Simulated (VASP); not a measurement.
OSZICAR of a VASP run on PtTe2 (1T layered):

### OSZICAR
```
       N       E                     dE             d eps       ncg     rms          rms(c)
DAV:   1     0.903130864102E+02    0.90313E+02   -0.80555E+03  4010   0.100E+03
DAV:   2    -0.122109948237E+02   -0.10252E+03   -0.10078E+03  5086   0.196E+02
DAV:   3    -0.156855189906E+02   -0.34745E+01   -0.34574E+01  4749   0.391E+01
DAV:   4    -0.157293324186E+02   -0.43813E-01   -0.43837E-01  5387   0.476E+00
DAV:   5    -0.157298838483E+02   -0.55143E-03   -0.55125E-03  4917   0.416E-01    0.137E+01
DAV:   6    -0.154235397193E+02    0.30634E+00   -0.28491E+00  4021   0.154E+01    0.913E+00
DAV:   7    -0.152947911754E+02    0.12875E+00   -0.66923E-01  3986   0.834E+00    0.387E+00
DAV:   8    -0.152655999292E+02    0.29191E-01   -0.76836E-02  4252   0.235E+00    0.107E+00
DAV:   9    -0.152641144967E+02    0.14854E-02   -0.98822E-03  4434   0.901E-01    0.494E-01
DAV:  10    -0.152641641445E+02   -0.49648E-04   -0.13351E-03  4490   0.278E-01    0.860E-02
DAV:  11    -0.152642250054E+02   -0.60861E-04   -0.22416E-04  4525   0.133E-01    0.366E-02
DAV:  12    -0.152642179968E+02    0.70086E-05   -0.14905E-05  4483   0.277E-02    0.297E-02
DAV:  13    -0.152642067470E+02    0.11250E-04   -0.18591E-06  4336   0.927E-03    0.722E-03
DAV:  14    -0.152641954143E+02    0.11333E-04   -0.22204E-06  4259   0.137E-02    0.218E-03
DAV:  15    -0.152641949879E+02    0.42638E-06   -0.11611E-07  2196   0.243E-03    0.701E-04
DAV:  16    -0.152641945239E+02    0.46401E-06   -0.13769E-08  2077   0.103E-03    0.409E-04
DAV:  17    -0.152641945823E+02   -0.58443E-07   -0.18675E-09  2042   0.350E-04
   1 F= -.15264195E+02 E0= -.15264195E+02  d E =0.000000E+00
```

Which electronic solver shows in the log?

It is blocked Davidson (ALGO = Normal, or the opening steps of other solvers). The INCAR had ALGO = Normal.

Can the final energy be trusted as converged?

The run converged. It stopped with EDIFF = 1E-7, NELM = 100 (PBEsol GGA, plane waves, VASP's PBE PAW potentials (set 64)).

The compound is PtTe2 in the 1T layered structure. It was relaxed first.
